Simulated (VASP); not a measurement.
All values below come from r2SCAN meta-GGA, VASP's PBE PAW potentials (set 64) (plane waves; VASP).

VASP ran on this input.

### INCAR
```
PREC = Normal
IBRION = 2   ! conjugate gradients
ALGO = Normal
LMIXTAU = .TRUE.
ISIF = 2   ! forces and stress, cell fixed
SIGMA = 0.1   ! width (eV)
SYSTEM = Zn
LASPH = .TRUE.
LREAL = .FALSE.   ! projection in real space or not
EDIFF = 1E-5
METAGGA = R2SCAN
NELM = 100   ! most electronic steps
NELMIN = 4
LWAVE = .FALSE.
NSW = 20   ! most ionic steps
EDIFFG = -0.03
ISMEAR = 1   ! Methfessel-Paxton
LMAXMIX = 4   ! l cut-off of mixed one-centre charges
LCHARG = .FALSE.
ENCUT = 400   ! plane-wave cut-off (eV)
```

**POSCAR**
```
Zn
1
    2.6538436672     0.0000000000     0.0000000000
   -1.3269218336     2.2982964560     0.0000000000
    0.0000000000     0.0000000000     4.6685411181
Zn
2
Direct
  0.6666670000   0.3333330000   0.7500000000
  0.3333330000   0.6666670000   0.2500000000
```

File KPOINTS:
```
Automatic mesh
0
Gamma
18 18 9
0 0 0
```

POTCAR, in this order: Zn (PBE.64 set). Program: vasp_std.

The run wrote:

File OUTCAR:
```
 ion  position               nearest neighbor table
   1  0.667  0.333  0.750-   2 2.79   2 2.79   2 2.79   2 2.79   2 2.79   2 2.79
   2  0.333  0.667  0.250-   1 2.79   1 2.79   1 2.79   1 2.79   1 2.79   1 2.79
  LATTYP: Found a hexagonal cell.
 ALAT       =     2.6538436672
 C/A-ratio  =     1.7591620696
 Subroutine PRICEL returns:
 Original cell was already a primitive cell.
 Subroutine GETGRP returns: Found 24 space group operations
The static configuration has the point symmetry D_3d.
 The point group associated with its full space group is D_6h.
The dynamic configuration has the point symmetry D_3d.
 Subroutine INISYM returns: Found 24 space group operations
 Subroutine IBZKPT returns following result:
 Found    185 irreducible k-points:

 Following reciprocal coordinates:
            Coordinates               Weight
  0.000000  0.000000  0.000000      1.000000
  0.055556 -0.000000  0.000000      6.000000
  0.111111 -0.000000  0.000000      6.000000
  0.166667 -0.000000  0.000000      6.000000
  0.222222 -0.000000  0.000000      6.000000
  0.277778  0.000000  0.000000      6.000000
  0.333333 -0.000000  0.000000      6.000000
...
```

OSZICAR:
```
       N       E                     dE             d eps       ncg     rms          rms(c)
DAV:   1     0.676091256642E+02    0.67609E+02   -0.11432E+04  6144   0.211E+03
DAV:   2    -0.183720100139E+02   -0.85981E+02   -0.85009E+02  6104   0.282E+02
DAV:   3    -0.207959607291E+02   -0.24240E+01   -0.24187E+01  7192   0.595E+01
DAV:   4    -0.208024640911E+02   -0.65034E-02   -0.65031E-02  7144   0.314E+00
DAV:   5    -0.208024743535E+02   -0.10262E-04   -0.10262E-04  7192   0.100E-01    0.468E+00
DAV:   6    -0.182534279436E+02    0.25490E+01   -0.26276E+00  5976   0.360E+01    0.453E+00
DAV:   7    -0.177032463154E+02    0.55018E+00   -0.22365E-01  6904   0.939E+00    0.237E+00
DAV:   8    -0.177750185743E+02   -0.71772E-01   -0.89794E-02  6864   0.381E+00    0.358E-01
DAV:   9    -0.177738477419E+02    0.11708E-02   -0.23930E-02  6160   0.172E+00    0.175E-01
DAV:  10    -0.177748922372E+02   -0.10445E-02   -0.13655E-02  7480   0.211E+00    0.103E-01
DAV:  11    -0.177750234876E+02   -0.13125E-03   -0.14399E-02  6312   0.897E-01    0.806E-02
DAV:  12    -0.177747802719E+02    0.24322E-03   -0.68072E-04  6432   0.278E-01    0.103E-01
DAV:  13    -0.177770862803E+02   -0.23060E-02   -0.88552E-04  6248   0.399E-01    0.199E-02
DAV:  14    -0.177775924458E+02   -0.50617E-03   -0.26486E-04  6400   0.150E-01    0.109E-02
DAV:  15    -0.177776050671E+02   -0.12621E-04   -0.27477E-05  5824   0.675E-02    0.946E-03
DAV:  16    -0.177776001570E+02    0.49101E-05   -0.13484E-06  3336   0.168E-02
   1 F= -.17777600E+02 E0= -.17777548E+02  d E =-.177776E+02
```

**OUTCAR**
```
------------------------ aborting loop because EDIFF is reached ----------------------------------------
  FORCE on cell =-STRESS in cart. coord.  units (eV):
  Direction    XX          YY          ZZ          XY          YZ          ZX
  --------------------------------------------------------------------------------------
  Total       -0.1881629     -0.1881630      0.0482052      0.0000000     -0.0000000      0.0000000
  in kB      -10.5872227    -10.5872266      2.7123253      0.0000000     -0.0000000      0.0000000
  external PRESSURE =      -6.1540413 kB  Pullay stress =       0.0000000 kB
  volume of cell :       28.47
      direct lattice vectors                 reciprocal lattice vectors
     2.653843667  0.000000000  0.000000000     0.376811947  0.217552439  0.000000000
    -1.326921834  2.298296456  0.000000000     0.000000000  0.435104878  0.000000000
     0.000000000  0.000000000  4.668541118     0.000000000  0.000000000  0.214199677
 POSITION                                       TOTAL-FORCE (eV/Angst)
 -----------------------------------------------------------------------------------
      1.32692      0.76610      3.50141        -0.000000     -0.000000      0.000000
     -0.00000      1.53220      1.16714         0.000000      0.000000      0.000000
 -----------------------------------------------------------------------------------
    total drift:                               -0.000055      0.000032      0.000005
  FREE ENERGIE OF THE ION-ELECTRON SYSTEM (eV)
  ---------------------------------------------------
  free  energy   TOTEN  =       -17.7776001570 eV

  energy  without entropy=      -17.7774429280  energy(sigma->0) =      -17.77754775

 reached required accuracy - stopping structural energy minimisation
```
(Selected blocks of OUTCAR.)

The compound is Zn in the hcp structure. Its cell was relaxed first, which changed the volume by -6 %, but not to zero stress: -10.6 kB in plane and 2.7 kB along c remain here. The run stops after one step because symmetry makes the forces on the atoms zero, and the cell is held fixed.
